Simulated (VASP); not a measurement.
OSZICAR of a VASP run on C (diamond):

OSZICAR:
```
       N       E                     dE             d eps       ncg     rms          rms(c)
DAV:   1    -0.268661640163E+01   -0.26866E+01   -0.50414E+03   960   0.985E+02
DAV:   2    -0.209331216036E+02   -0.18247E+02   -0.17599E+02  1448   0.109E+02
DAV:   3    -0.210554196950E+02   -0.12230E+00   -0.12230E+00   944   0.112E+01
DAV:   4    -0.210555976676E+02   -0.17797E-03   -0.17797E-03  1280   0.483E-01
DAV:   5    -0.210555977511E+02   -0.83511E-07   -0.83511E-07   936   0.661E-03    0.574E+00
DAV:   6    -0.204513826947E+02    0.60422E+00   -0.49063E-01   928   0.541E+00    0.335E+00
DAV:   7    -0.202404895275E+02    0.21089E+00   -0.54393E-01  1088   0.568E+00    0.745E-01
DAV:   8    -0.202396737662E+02    0.81576E-03   -0.22842E-03   928   0.571E-01    0.267E-02
DAV:   9    -0.202396729518E+02    0.81439E-06   -0.11469E-05  1096   0.376E-02    0.238E-02
DAV:  10    -0.202396740574E+02   -0.11056E-05   -0.53910E-07  1008   0.850E-03    0.321E-03
DAV:  11    -0.202396740294E+02    0.27991E-07   -0.22314E-08  1056   0.141E-03    0.236E-04
DAV:  12    -0.202396740226E+02    0.68236E-08   -0.23095E-10   504   0.189E-04
   1 F= -.20239674E+02 E0= -.20239674E+02  d E =-.202397E+02
```

Problem. Which electronic solver shows in the log?

Solution. It is blocked Davidson (ALGO = Normal, or the opening steps of other solvers). The INCAR had ALGO = Normal.

Problem. Can the final energy be trusted as converged?

Solution. Self-consistency was reached. It stopped with EDIFF = 1E-8, NELM = 100, NSW = 30 and EDIFFG = -0.001 after 1 ionic step (LDA (Ceperley-Alder, Perdew-Zunger), plane waves, VASP's LDA PAW potentials (set 64)).

The compound is C in the diamond structure. This cell is one point of a volume scan, at 1.02 of the reference volume.
